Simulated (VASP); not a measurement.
Here is the system:

```xyz
1
Lattice="-2.1422 2.1422 2.1422 2.1422 -2.1422 2.1422 2.1422 2.1422 -2.1422" Properties=species:S:1:pos:R:3 pbc="T T T"
Rb     0.0000     0.0000     0.0000
```

Computed with PBE GGA, VASP's PBE PAW potentials (set 64) (plane waves; VASP). Run with 500 eV cut-off, 12×12×12 Γ-centred mesh, first-order Methfessel-Paxton smearing of 0.10 eV, potentials Rb_sv.

Energy and stress use the plane-wave basis of the starting cell.

Task: The ions, cell shape and volume at an external pressure of 20.0 GPa are relaxed. Predict the relaxed structure.

Result: 
```xyz
1
Lattice="-1.9323 1.9323 1.9323 1.9323 -1.9323 1.9323 1.9323 1.9323 -1.9323" Properties=species:S:1:pos:R:3 pbc="T T T"
Rb     1.9323     1.9323    -1.9323
```
Space group Im-3m (229), at a tolerance of 0.03 Å.

Task: How do energy and volume change from the first to the last step?

Result: The energy (σ→0) changes by +928.7 meV/atom and the volume by -26.6 %, in 8 ionic steps.

This is Rb held in the bcc structure, which is hypothetical at this pressure: real Rb turns into other phases well below 20 GPa. This run relaxes it under an external pressure of 20 GPa. Symmetry was kept, so distortions that lower it aren't found.
